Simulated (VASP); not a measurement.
Method: PBE GGA, VASP's PBE PAW potentials (set 64) (plane waves; VASP).

VASP input:

INCAR:
```
! general
SYSTEM=K2S
PREC  =Accurate
ENCUT =520
LREAL =.False.
LASPH =.True.

! electronic loop
EDIFF =1E-6
NELM  =100
ALGO  =Normal

! smearing
ISMEAR=0
SIGMA =0.05

! functional
GGA   =PE

! ions
IBRION=2
NSW   =60
ISIF  =3
EDIFFG=-0.02

! output
LWAVE =.False.
LCHARG=.False.
```

KPOINTS:
```
Automatic mesh
0
Gamma
5 5 5
0 0 0
```

POSCAR:
```
K2S
1.0
  0.0000000000   3.7214854218   3.7214854218
  3.7214854218   0.0000000000   3.7214854218
  3.7214854218   3.7214854218   0.0000000000
K S
2 1
Cart
  1.8607427109   1.8607427109   1.8607427109
  5.5822281327   5.5822281327   5.5822281327
  3.7214854218   3.7214854218   0.0000000000
```

POTCAR, in this order: K_sv S (PBE.64 set). Program: vasp_std.

The run wrote:

File OUTCAR:
```
 ion  position               nearest neighbor table
   1  0.250  0.250  0.250-   3 3.22   3 3.22   3 3.22   3 3.22   2 3.72   2 3.72   2 3.72   2 3.72
                             2 3.72   2 3.72
   2  0.750  0.750  0.750-   3 3.22   3 3.22   3 3.22   3 3.22   1 3.72   1 3.72   1 3.72   1 3.72
                             1 3.72   1 3.72
   3  0.000  0.000  0.000-   2 3.22   2 3.22   2 3.22   1 3.22   2 3.22   1 3.22   1 3.22   1 3.22
  LATTYP: Found a face centered cubic cell.
 ALAT       =     7.4429708436
 Subroutine PRICEL returns:
 Original cell was already a primitive cell.
 Subroutine GETGRP returns: Found 48 space group operations
The static configuration has the point symmetry O_h .
The dynamic configuration has the point symmetry O_h .
 Subroutine INISYM returns: Found 48 space group operations
 Subroutine IBZKPT returns following result:
 Found     10 irreducible k-points:

 Following reciprocal coordinates:
            Coordinates               Weight
  0.000000  0.000000  0.000000      1.000000
  0.200000  0.000000  0.000000      8.000000
  0.400000  0.000000  0.000000      8.000000
  0.200000  0.200000  0.000000      6.000000
  0.400000  0.200000  0.000000     24.000000
 -0.400000  0.200000  0.000000     24.000000
 -0.200000  0.200000  0.000000     12.000000
  0.400000  0.400000  0.000000      6.000000
 -0.400000  0.400000  0.000000     12.000000
 -0.400000  0.400000  0.200000     24.000000
   k-points           NKPTS =     10   k-points in BZ     NKDIM =     10   number of bands    NBANDS=     16
   number of dos      NEDOS =    301   number of ions     NIONS =      3
   total plane-waves  NPLWV =  64000
   dimension x,y,z NGX =    40 NGY =   40 NGZ =   40
   dimension x,y,z NGXF=    80 NGYF=   80 NGZF=   80
   ions per type =               2   1
   PREC   = accura    normal or accurate (medium, high low for compatibility)
   ISTART =      0    job   : 0-new  1-cont  2-samecut
   ICHARG =      2    charge: 1-file 2-atom 10-const
   ISPIN  =      1    spin polarized calculation?
   LNONCOLLINEAR =      F non collinear calculations
   LSORBIT =      F    spin-orbit coupling
   INIWAV =      1    electr: 0-lowe 1-rand  2-diag
   ENCUT  =  520.0 eV  38.22 Ry    6.18 a.u.   9.79  9.79  9.79*2*pi/ulx,y,z
   NELM   =    100;   NELMIN=  2; NELMDL= -5     # of ELM steps
   EDIFF  = 0.1E-05   stopping-criterion for ELM
   LREAL  =      F    real-space projection
   NLSPLINE    = F    spline interpolate recip. space projectors
   LMAXMIX     =    2 max onsite mixed and CHGCAR
   VOSKOWN=      0    Vosko Wilk Nusair interpolation
   EDIFFG = -.2E-01   stopping-criterion for IOM
   NSW    =     60    number of steps for IOM
   NBLOCK =      1;   KBLOCK =     60    inner block; outer block
   IBRION =      2    ionic relax: 0-MD 1-quasi-New 2-CG
   NFREE  =      1    steps in history (QN), initial steepest desc. (CG)
   ISIF   =      3    stress and relaxation
   ISYM   =      2    0-nonsym 1-usesym 2-fastsym
   TEIN   =    0.0    initial temperature
   TEBEG  =    0.0;   TEEND  =   0.0 temperature during run
   SMASS  =  -3.00    Nose mass-parameter (am)
   PSTRESS=    0.0 pullay stress
   NELECT =      24.0000    total number of electrons
   EFERMI =   0.00;   METHOD = LEGACY
   ISMEAR =     0;   SIGMA  =   0.05  broadening in eV -4-tet -1-fermi 0-gaus
   IALGO  =     38    algorithm
   LDIAG  =      T    sub-space diagonalisation (order eigenvalues)
   IMIX   =      4    mixing-type and parameters
     AMIX     =   0.40;   BMIX     =  1.00
     AMIX_MAG =   1.60;   BMIX_MAG =  1.00
     AMIN     =   0.10
   GGA     = PE    functional components
   VOSKOWN =     0    Vosko Wilk Nusair interpolation
   LHFCALC =     F    Hartree Fock is set to
   LHFONE  =     F    Hartree Fock one center treatment
   AEXX    =    0.0000 exact exchange contribution
   IVDW    =     0    specifies the selected vdW correction
...
```

**OSZICAR**
```
       N       E                     dE             d eps       ncg     rms          rms(c)
DAV:   1     0.159953222447E+03    0.15995E+03   -0.10884E+04   320   0.128E+03
DAV:   2     0.105024229872E+01   -0.15890E+03   -0.15589E+03   360   0.341E+02
DAV:   3    -0.105891184743E+02   -0.11639E+02   -0.11619E+02   600   0.740E+01
DAV:   4    -0.108531648042E+02   -0.26405E+00   -0.26398E+00   440   0.106E+01
DAV:   5    -0.108693515989E+02   -0.16187E-01   -0.16187E-01   544   0.147E+00    0.519E+00
DAV:   6    -0.948321398341E+01    0.13861E+01   -0.42310E+00   384   0.868E+00    0.456E+00
DAV:   7    -0.940285851272E+01    0.80355E-01   -0.11092E+00   408   0.385E+00    0.363E+00
DAV:   8    -0.941976256291E+01   -0.16904E-01   -0.22969E-01   360   0.208E+00    0.537E-01
DAV:   9    -0.941448673919E+01    0.52758E-02   -0.67094E-02   416   0.903E-01    0.516E-01
DAV:  10    -0.941978020992E+01   -0.52935E-02   -0.78287E-03   336   0.413E-01    0.937E-02
DAV:  11    -0.941999848278E+01   -0.21827E-03   -0.25005E-03   448   0.177E-01    0.355E-02
DAV:  12    -0.942025809646E+01   -0.25961E-03   -0.92015E-04   360   0.115E-01    0.483E-02
DAV:  13    -0.942025204288E+01    0.60536E-05   -0.49426E-05   448   0.264E-02    0.245E-02
DAV:  14    -0.942024951006E+01    0.25328E-05   -0.28304E-05   296   0.167E-02    0.304E-03
DAV:  15    -0.942024938894E+01    0.12112E-06   -0.94844E-07   312   0.561E-03
   1 F= -.94202494E+01 E0= -.94202494E+01  d E =-.942025E+01
       N       E                     dE             d eps       ncg     rms          rms(c)
DAV:   1    -0.942525368888E+01   -0.50042E-02   -0.11778E-01   400   0.332E+00    0.486E-01
DAV:   2    -0.942174006903E+01    0.35136E-02   -0.11655E-02   480   0.917E-01    0.191E-01
DAV:   3    -0.942069439877E+01    0.10457E-02   -0.30431E-03   592   0.442E-01    0.152E-01
DAV:   4    -0.942071012792E+01   -0.15729E-04   -0.14783E-04   592   0.559E-02    0.748E-02
DAV:   5    -0.942071190343E+01   -0.17755E-05   -0.17945E-04   600   0.701E-02    0.146E-02
DAV:   6    -0.942071073716E+01    0.11663E-05   -0.27371E-06   352   0.128E-02    0.107E-02
DAV:   7    -0.942070795271E+01    0.27845E-05   -0.15827E-06   272   0.100E-02    0.338E-03
DAV:   8    -0.942070843315E+01   -0.48044E-06   -0.27035E-07   208   0.512E-03
   2 F= -.94207084E+01 E0= -.94207084E+01  d E =-.459044E-03
```

### OUTCAR
```
------------------------ aborting loop because EDIFF is reached ----------------------------------------
  FORCE on cell =-STRESS in cart. coord.  units (eV):
  Direction    XX          YY          ZZ          XY          YZ          ZX
  --------------------------------------------------------------------------------------
  Total        0.0474838      0.0474838      0.0474838      0.0000000      0.0000000     -0.0000000
  in kB        0.7338808      0.7338808      0.7338808      0.0000000      0.0000000     -0.0000000
  external PRESSURE =       0.7338808 kB  Pullay stress =       0.0000000 kB
  volume of cell :      103.66
      direct lattice vectors                 reciprocal lattice vectors
     0.000000000  3.728493573  3.728493573    -0.134102417  0.134102417  0.134102417
     3.728493573 -0.000000000  3.728493573     0.134102417 -0.134102417  0.134102417
     3.728493573  3.728493573  0.000000000     0.134102417  0.134102417 -0.134102417
  FREE ENERGIE OF THE ION-ELECTRON SYSTEM (eV)
  ---------------------------------------------------
  free  energy   TOTEN  =        -9.4207084332 eV

  energy  without entropy=       -9.4207084332  energy(sigma->0) =       -9.42070843

 reached required accuracy - stopping structural energy minimisation
```
(Selected blocks of OUTCAR.)

### CONTCAR
```
K2S
   1.00000000000000
     0.0000000000000000    3.7284935725975399    3.7284935725975399
     3.7284935725975399   -0.0000000000000000    3.7284935725975399
     3.7284935725975399    3.7284935725975399    0.0000000000000000
  K               S
     2     1
Direct
     0.2500000000000000    0.2500000000000000    0.2500000000000000
     0.7500000000000000    0.7500000000000000    0.7500000000000000
     1.0000000000000000    1.0000000000000000    0.0000000000000000
```

The compound is K2S in the antifluorite structure. This run relaxes it. Symmetry was kept, so distortions that lower it aren't found. The start is the result of an earlier pass.
